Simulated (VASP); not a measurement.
Method: PBE GGA, VASP's PBE PAW potentials (set 64) (plane waves; VASP).

Input for VASP

**INCAR**
```
EDIFF  =  1E-6   # SCF stop (eV)
LCHARG  =  .FALSE.
LASPH  =  .TRUE.   # aspherical one-centre terms
IBRION  =  2   # conjugate gradients
NELM  =  100   # most electronic steps
LWAVE  =  .FALSE.
ALGO  =  Normal
ENCUT  =  620
LMAXMIX  =  4
PREC  =  Accurate
EDIFFG  =  -0.02
SIGMA  =  0.05
ISIF  =  3   # ions, shape and volume
NSW  =  40
PSTRESS  =  50   # kbar
ISMEAR  =  0   # Gaussian
LREAL  =  .FALSE.   # projection in real space or not
GGA  =  PE
SYSTEM  =  ZnO
```

**KPOINTS**
```
Automatic mesh
0
Gamma
8 8 4
0 0 0
```

POSCAR:
```
ZnO
1
    1.6233244835    -2.8116809292     0.0000000000
    1.6233244835     2.8116809292    -0.0000000000
   -0.0000000000    -0.0000000000     5.2386681076
Zn O
2 2
Direct
  0.6666670000   0.3333330000   0.5013298065
  0.3333330000   0.6666670000   0.0013298065
  0.6666670000   0.3333330000   0.8806701935
  0.3333330000   0.6666670000   0.3806701935
```

POTCAR, in this order: Zn O (PBE.64 set). Program: vasp_std.

Output of the run:

OUTCAR:
```
 ion  position               nearest neighbor table
   1  0.667  0.333  0.501-   4 1.98   4 1.98   4 1.98   3 1.99
   2  0.333  0.667  0.001-   3 1.98   3 1.98   3 1.98   4 1.99
   3  0.667  0.333  0.881-   2 1.98   2 1.98   2 1.98   1 1.99
   4  0.333  0.667  0.381-   1 1.98   1 1.98   1 1.98   2 1.99
  LATTYP: Found a hexagonal cell.
 ALAT       =     3.2466493538
 C/A-ratio  =     1.6135614096
 Subroutine PRICEL returns:
 Original cell was already a primitive cell.
 Subroutine GETGRP returns: Found 12 space group operations
The static configuration has the point symmetry C_3v.
 The point group associated with its full space group is C_6v.
The dynamic configuration has the point symmetry C_3v.
 Subroutine INISYM returns: Found 12 space group operations
 Subroutine IBZKPT returns following result:
 Found     30 irreducible k-points:

 Following reciprocal coordinates:
            Coordinates               Weight
  0.000000  0.000000  0.000000      1.000000
  0.125000 -0.000000  0.000000      6.000000
  0.250000 -0.000000  0.000000      6.000000
  0.375000 -0.000000  0.000000      6.000000
  0.500000 -0.000000  0.000000      3.000000
  0.125000  0.125000  0.000000      6.000000
  0.250000  0.125000  0.000000     12.000000
  0.375000  0.125000  0.000000     12.000000
  0.250000  0.250000  0.000000      6.000000
  0.375000  0.250000  0.000000      6.000000
  0.000000  0.000000  0.250000      2.000000
  0.125000 -0.000000  0.250000     12.000000
  0.250000 -0.000000  0.250000     12.000000
  0.375000 -0.000000  0.250000     12.000000
  0.500000 -0.000000  0.250000      6.000000
  0.125000  0.125000  0.250000     12.000000
  0.250000  0.125000  0.250000     24.000000
  0.375000  0.125000  0.250000     24.000000
  0.250000  0.250000  0.250000     12.000000
  0.375000  0.250000  0.250000     12.000000
  0.000000  0.000000  0.500000      1.000000
  0.125000 -0.000000  0.500000      6.000000
  0.250000 -0.000000  0.500000      6.000000
  0.375000 -0.000000  0.500000      6.000000
  0.500000 -0.000000  0.500000      3.000000
  0.125000  0.125000  0.500000      6.000000
  0.250000  0.125000  0.500000     12.000000
  0.375000  0.125000  0.500000     12.000000
  0.250000  0.250000  0.500000      6.000000
  0.375000  0.250000  0.500000      6.000000
   k-points           NKPTS =     30   k-points in BZ     NKDIM =     30   number of bands    NBANDS=     22
   number of dos      NEDOS =    301   number of ions     NIONS =      4
   total plane-waves  NPLWV =  37632
   dimension x,y,z NGX =    28 NGY =   28 NGZ =   48
   dimension x,y,z NGXF=    56 NGYF=   56 NGZF=   96
   ions per type =               2   2
   PREC   = accura    normal or accurate (medium, high low for compatibility)
   ISTART =      0    job   : 0-new  1-cont  2-samecut
   ICHARG =      2    charge: 1-file 2-atom 10-const
   ISPIN  =      1    spin polarized calculation?
   LNONCOLLINEAR =      F non collinear calculations
   LSORBIT =      F    spin-orbit coupling
   INIWAV =      1    electr: 0-lowe 1-rand  2-diag
   ENCUT  =  620.0 eV  45.57 Ry    6.75 a.u.   6.59  6.59 10.64*2*pi/ulx,y,z
   NELM   =    100;   NELMIN=  2; NELMDL= -5     # of ELM steps
   EDIFF  = 0.1E-05   stopping-criterion for ELM
   LREAL  =      F    real-space projection
   NLSPLINE    = F    spline interpolate recip. space projectors
   LMAXMIX     =    4 max onsite mixed and CHGCAR
   VOSKOWN=      0    Vosko Wilk Nusair interpolation
   EDIFFG = -.2E-01   stopping-criterion for IOM
   NSW    =     40    number of steps for IOM
   NBLOCK =      1;   KBLOCK =     40    inner block; outer block
   IBRION =      2    ionic relax: 0-MD 1-quasi-New 2-CG
   NFREE  =      1    steps in history (QN), initial steepest desc. (CG)
...
```

OSZICAR:
```
       N       E                     dE             d eps       ncg     rms          rms(c)
DAV:   1     0.310539224998E+03    0.31054E+03   -0.20905E+04  1320   0.269E+03
DAV:   2     0.126142302151E+02   -0.29792E+03   -0.28735E+03  1392   0.479E+02
DAV:   3    -0.203885604862E+02   -0.33003E+02   -0.32743E+02  1560   0.164E+02
DAV:   4    -0.210708802832E+02   -0.68232E+00   -0.68168E+00  1470   0.251E+01
DAV:   5    -0.210760369289E+02   -0.51566E-02   -0.51564E-02  1500   0.210E+00    0.150E+01
DAV:   6    -0.177004866098E+02    0.33756E+01   -0.11824E+01  2286   0.731E+01    0.924E+00
DAV:   7    -0.178702781477E+02   -0.16979E+00   -0.26467E+00  1384   0.197E+01    0.549E+00
DAV:   8    -0.178951873182E+02   -0.24909E-01   -0.79841E-01  1992   0.923E+00    0.180E+00
DAV:   9    -0.178325199591E+02    0.62667E-01   -0.18530E-01  2084   0.798E+00    0.330E-01
DAV:  10    -0.178362658596E+02   -0.37459E-02   -0.56332E-02  1338   0.175E+00    0.161E-01
DAV:  11    -0.178361703821E+02    0.95477E-04   -0.18003E-03  1878   0.694E-01    0.401E-02
DAV:  12    -0.178362309858E+02   -0.60604E-04   -0.23492E-04  1938   0.354E-01    0.339E-02
DAV:  13    -0.178362263147E+02    0.46711E-05   -0.42887E-05  1696   0.149E-01    0.124E-02
DAV:  14    -0.178362275246E+02   -0.12099E-05   -0.17538E-05  1440   0.377E-02    0.546E-03
DAV:  15    -0.178362268983E+02    0.62625E-06   -0.18542E-06   976   0.123E-02
   1 F= -.16343839E+02 E0= -.16343839E+02  d E =-.163438E+02
```

**OUTCAR**
```
------------------------ aborting loop because EDIFF is reached ----------------------------------------
  FORCE on cell =-STRESS in cart. coord.  units (eV):
  Direction    XX          YY          ZZ          XY          YZ          ZX
  --------------------------------------------------------------------------------------
  Total        1.5250241      1.5250246      1.4920704      0.0000000      0.0000000      0.0000000
  in kB       51.0934265     51.0934427     49.9893662      0.0000000      0.0000000      0.0000000
  external PRESSURE =       0.7254118 kB  Pullay stress =      50.0000000 kB
  volume of cell :       47.82
      direct lattice vectors                 reciprocal lattice vectors
     1.623324484 -2.811680929  0.000000000     0.308009893 -0.177829566  0.000000000
     1.623324484  2.811680929  0.000000000     0.308009893  0.177829566  0.000000000
     0.000000000  0.000000000  5.238668108     0.000000000  0.000000000  0.190888214
  FREE ENERGIE OF THE ION-ELECTRON SYSTEM (eV)
  ---------------------------------------------------
  free  energy   TOTEN  =       -17.8362268983 eV

  energy  without entropy=      -17.8362268983  energy(sigma->0) =      -17.83622690
  enthalpy is  TOTEN    =       -16.3438391448 eV   P V=        1.4923877535

 reached required accuracy - stopping structural energy minimisation
```
(Selected blocks of OUTCAR.)

The compound is ZnO in the wurtzite structure. It was relaxed first under an external pressure of 5 GPa.
